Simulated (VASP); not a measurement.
Level of theory: PBE GGA with D3 dispersion (Becke-Johnson damping), VASP's PBE PAW potentials (set 64) (plane waves; VASP).

VASP ran on this input.

File POSCAR:
```
WS2 slab of WS2/Pd
1
    5.4559600000     0.0000000000     0.0000000000
   -2.7279800000     4.7250000000     0.0000000000
    0.0000000000     0.0000000000    18.1539200000
W S
3 6
Direct
  0.3333330000   0.0000000000   0.5000000000
  0.6666670000   0.6666670000   0.5000000000
  0.0000000000   0.3333330000   0.5000000000
  0.3333330000   0.3333330000   0.5868660000
  0.3333330000   0.3333330000   0.4131340000
  0.6666670000   0.0000000000   0.5868660000
  0.6666670000   0.0000000000   0.4131340000
  0.0000000000   0.6666670000   0.5868660000
  0.0000000000   0.6666670000   0.4131340000
```

File KPOINTS:
```
Automatic mesh
0
Gamma
5 5 1
0 0 0
```

**INCAR**
```
# general
SYSTEM =WS2 slab of WS2/Pd
PREC   =Normal
ENCUT  =350
LREAL  =Auto
LASPH  =T
SYMPREC=1E-4

# electronic loop
EDIFF  =1E-5
NELM   =100
NELMIN =4
ALGO   =Normal
LMAXMIX=6

# smearing
ISMEAR =0
SIGMA  =0.05

# functional
GGA    =PE
IVDW   =12

# ions
IBRION =2
NSW    =70
ISIF   =2
EDIFFG =-0.03

# output
LWAVE  =T
LCHARG =F

# other
LDIPOL =T
IDIPOL =3
DIPOL  =0.5 0.5 0.5
```

POTCAR, in this order: W S (PBE.64 set). Program: vasp_std.

Output

File OSZICAR:
```
       N       E                     dE             d eps       ncg     rms          rms(c)
DAV:   1     0.389255848615E+03    0.38926E+03   -0.16580E+04   320   0.961E+02
DAV:   2    -0.198055460066E+02   -0.40906E+03   -0.40221E+03   464   0.235E+02
DAV:   3    -0.737507591256E+02   -0.53945E+02   -0.53758E+02   384   0.988E+01
DAV:   4    -0.753840128624E+02   -0.16333E+01   -0.16290E+01   480   0.198E+01
DAV:   5    -0.754168664799E+02   -0.32854E-01   -0.32826E-01   472   0.250E+00    0.500E+01
DAV:   6    -0.717524400625E+02    0.36644E+01   -0.20993E+01   472   0.183E+01    0.234E+01
DAV:   7    -0.713072631345E+02    0.44518E+00   -0.60137E+00   440   0.115E+01    0.106E+01
DAV:   8    -0.711339390270E+02    0.17332E+00   -0.80974E-01   472   0.454E+00    0.168E+00
DAV:   9    -0.711234757705E+02    0.10463E-01   -0.11824E-01   488   0.156E+00    0.541E-01
DAV:  10    -0.711192730161E+02    0.42028E-02   -0.29959E-02   464   0.789E-01    0.579E-01
DAV:  11    -0.711185468763E+02    0.72614E-03   -0.67640E-03   472   0.386E-01    0.118E-01
DAV:  12    -0.711178257740E+02    0.72110E-03   -0.33911E-03   448   0.247E-01    0.101E-01
DAV:  13    -0.711179801581E+02   -0.15438E-03   -0.23874E-04   416   0.754E-02    0.367E-02
DAV:  14    -0.711183034028E+02   -0.32324E-03   -0.12018E-04   400   0.433E-02    0.242E-02
DAV:  15    -0.711184049750E+02   -0.10157E-03   -0.39139E-05   360   0.245E-02    0.348E-02
DAV:  16    -0.711185363193E+02   -0.13134E-03   -0.32532E-05   328   0.202E-02    0.872E-03
DAV:  17    -0.711185850820E+02   -0.48763E-04   -0.64404E-06   288   0.118E-02    0.131E-02
DAV:  18    -0.711186552160E+02   -0.70134E-04   -0.31556E-06   280   0.696E-03    0.104E-02
DAV:  19    -0.711186903001E+02   -0.35084E-04   -0.11483E-06   280   0.385E-03    0.375E-03
DAV:  20    -0.711187321636E+02   -0.41864E-04   -0.30106E-06   280   0.391E-03    0.357E-03
DAV:  21    -0.711187420747E+02   -0.99111E-05   -0.92903E-07   280   0.299E-03
   1 F= -.73930928E+02 E0= -.73930928E+02  d E =-.739309E+02
```

File OUTCAR:
```
------------------------ aborting loop because EDIFF is reached ----------------------------------------
 Edisp (eV)   -2.81219
  FORCE on cell =-STRESS in cart. coord.  units (eV):
  Direction    XX          YY          ZZ          XY          YZ          ZX
  --------------------------------------------------------------------------------------
  Total       0.18048     0.18048    -0.29829     0.00000     0.00000     0.00000
  in kB       0.61788     0.61788    -1.02117     0.00000     0.00000     0.00000
  external pressure =        0.07 kB  Pullay stress =        0.00 kB
  volume of cell :      468.00
      direct lattice vectors                 reciprocal lattice vectors
     5.455960000  0.000000000  0.000000000     0.183285801  0.105820106  0.000000000
    -2.727980000  4.725000000  0.000000000     0.000000000  0.211640212  0.000000000
     0.000000000  0.000000000 18.153920000     0.000000000  0.000000000  0.055084522
 POSITION                                       TOTAL-FORCE (eV/Angst)
 -----------------------------------------------------------------------------------
      1.81865      0.00000      9.07696         0.000000     -0.000000      0.000000
      1.81865      3.15000      9.07696        -0.000000     -0.000000      0.000000
     -0.90933      1.57500      9.07696        -0.000000      0.000000     -0.000000
      0.90933      1.57500     10.65392         0.000000      0.000000      0.000741
      0.90933      1.57500      7.50000         0.000000     -0.000000     -0.000741
      3.63731      0.00000     10.65392         0.000000     -0.000000      0.000741
      3.63731      0.00000      7.50000         0.000000     -0.000000     -0.000741
     -1.81865      3.15000     10.65392        -0.000000     -0.000000      0.000741
     -1.81865      3.15000      7.50000        -0.000000     -0.000000     -0.000741
 -----------------------------------------------------------------------------------
    total drift:                                0.000012      0.000020      0.000001
  FREE ENERGIE OF THE ION-ELECTRON SYSTEM (eV)
  ---------------------------------------------------
  free  energy   TOTEN  =       -73.9309276716 eV

  energy  without entropy=      -73.9309276716  energy(sigma->0) =      -73.93092767

 reached required accuracy - stopping structural energy minimisation
```
(Selected blocks of OUTCAR.)

### OUTCAR
```
 val. band max:       -1.7606589867   @ k =   0.0000   0.0000   0.0000

 cond. band min:       0.1887148907   @ k =   0.0000   0.0000   0.0000


 Fermi energy:        -1.5198165804

 k-point     1 :       0.0000    0.0000    0.0000
  band No.  band energies     occupation
      1     -16.6085      2.00000
      2     -15.0431      2.00000
      3     -14.1016      2.00000
      4     -14.1016      2.00000
      5     -13.9899      2.00000
      6     -13.9899      2.00000
      7      -8.2262      2.00000
      8      -7.6101      2.00000
      9      -7.6100      2.00000
     10      -7.1814      2.00000
     11      -7.1814      2.00000
     12      -6.3219      2.00000
     13      -6.3218      2.00000
     14      -5.6934      2.00000
     15      -5.6934      2.00000
     16      -5.0819      2.00000
     17      -5.0819      2.00000
     18      -4.5650      2.00000
     19      -4.5650      2.00000
     20      -4.2314      2.00000
     21      -4.2314      2.00000
     22      -3.9816      2.00000
     23      -3.3055      2.00000
     24      -3.3055      2.00000
     25      -1.9428      2.00000
     26      -1.7607      2.00000
     27      -1.7607      2.00000
     28       0.1887      0.00000
     29       0.1887      0.00000
     30       1.2044      0.00000
     31       1.2063      0.00000
     32       1.3280      0.00000

 k-point     2 :       0.2000   -0.0000    0.0000
  band No.  band energies     occupation
      1     -16.3901      2.00000
      2     -14.9513      2.00000
      3     -14.3317      2.00000
      4     -14.2322      2.00000
      5     -14.0945      2.00000
      6     -14.0613      2.00000
      7      -7.9601      2.00000
      8      -7.7591      2.00000
      9      -7.5169      2.00000
     10      -7.3763      2.00000
     11      -7.2759      2.00000
     12      -6.0993      2.00000
     13      -5.9215      2.00000
     14      -5.3496      2.00000
     15      -5.3122      2.00000
     16      -5.2273      2.00000
...
```

Unless said otherwise, spin-orbit coupling is left out, though it shifts the bands of the heavy elements here.

The cell is a single layer of WS2 (cut from the 2H crystal) with vacuum and no Pd, its lattice held fixed. It is a √3 × √3 supercell, which folds the K point of the primitive cell onto Γ, so the band edges printed at Γ are those of K in the primitive cell.
